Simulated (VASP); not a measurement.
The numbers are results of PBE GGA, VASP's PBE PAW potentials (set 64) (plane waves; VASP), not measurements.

Input for VASP

### INCAR
```
LASPH=.TRUE.
LREAL=.FALSE.
SYSTEM=Al
LWAVE=.FALSE.
IBRION=1
PREC=Accurate
EDIFFG=-0.001
GGA=PE
ISMEAR=1   # Methfessel-Paxton
NSW=30
ISIF=2
SIGMA=0.1
LCHARG=.FALSE.
ENCUT=400   # plane-wave cut-off (eV)
EDIFF=1E-8
ALGO=Normal
NELM=100
```

KPOINTS:
```
kpoints
0
gamma
  14 14 14
0 0 0
```

**POSCAR**
```
Al
1
    0.0000000000     2.0177177769     2.0177177769
    2.0177177769     0.0000000000     2.0177177769
    2.0177177769     2.0177177769     0.0000000000
Al
1
Direct
  0.0000000000   0.0000000000   0.0000000000
```

POTCAR, in this order: Al (PBE.64 set). Program: vasp_std.

The resulting files:

**OSZICAR**
```
       N       E                     dE             d eps       ncg     rms          rms(c)
DAV:   1    -0.222194890921E+01   -0.22219E+01   -0.75722E+02  1205   0.254E+02
DAV:   2    -0.373967903975E+01   -0.15177E+01   -0.14225E+01  1405   0.254E+01
DAV:   3    -0.376070074843E+01   -0.21022E-01   -0.21013E-01  1315   0.277E+00
DAV:   4    -0.376076628985E+01   -0.65541E-04   -0.65542E-04  1440   0.152E-01
DAV:   5    -0.376076650303E+01   -0.21318E-06   -0.21321E-06  1350   0.898E-03    0.131E+00
DAV:   6    -0.374749035283E+01    0.13276E-01   -0.16824E-03  1255   0.305E-01    0.765E-01
DAV:   7    -0.373779035426E+01    0.97000E-02   -0.50581E-03  1230   0.492E-01    0.147E-01
DAV:   8    -0.373778677186E+01    0.35824E-05   -0.25647E-05  1295   0.538E-02    0.750E-03
DAV:   9    -0.373778525152E+01    0.15203E-05   -0.10429E-06  1305   0.701E-03    0.124E-03
DAV:  10    -0.373778489238E+01    0.35914E-06   -0.54539E-09  1400   0.781E-04    0.853E-04
DAV:  11    -0.373778481751E+01    0.74873E-07   -0.20591E-10   830   0.146E-04    0.577E-05
DAV:  12    -0.373778482395E+01   -0.64451E-08   -0.17161E-11   635   0.324E-05
   1 F= -.37377848E+01 E0= -.37379085E+01  d E =-.373778E+01
```

**OUTCAR**
```
------------------------ aborting loop because EDIFF is reached ----------------------------------------
  FORCE on cell =-STRESS in cart. coord.  units (eV):
  Direction    XX          YY          ZZ          XY          YZ          ZX
  --------------------------------------------------------------------------------------
  Total        0.0000802      0.0000802      0.0000802     -0.0000000     -0.0000000      0.0000000
  in kB        0.0078227      0.0078227      0.0078227     -0.0000000     -0.0000000      0.0000000
  external PRESSURE =       0.0078227 kB  Pullay stress =       0.0000000 kB
  volume of cell :       16.43
      direct lattice vectors                 reciprocal lattice vectors
     0.000000000  2.017717777  2.017717777    -0.247804726  0.247804726  0.247804726
     2.017717777  0.000000000  2.017717777     0.247804726 -0.247804726  0.247804726
     2.017717777  2.017717777  0.000000000     0.247804726  0.247804726 -0.247804726
 POSITION                                       TOTAL-FORCE (eV/Angst)
 -----------------------------------------------------------------------------------
      0.00000      0.00000      0.00000         0.000000      0.000000     -0.000000
 -----------------------------------------------------------------------------------
    total drift:                                0.000000      0.000000     -0.000000
  FREE ENERGIE OF THE ION-ELECTRON SYSTEM (eV)
  ---------------------------------------------------
  free  energy   TOTEN  =        -3.7377848240 eV

  energy  without entropy=       -3.7381558824  energy(sigma->0) =       -3.73790851

 reached required accuracy - stopping structural energy minimisation
```
(Selected blocks of OUTCAR.)

The compound is Al in the fcc structure. It was relaxed first. The start is the result of an earlier pass.
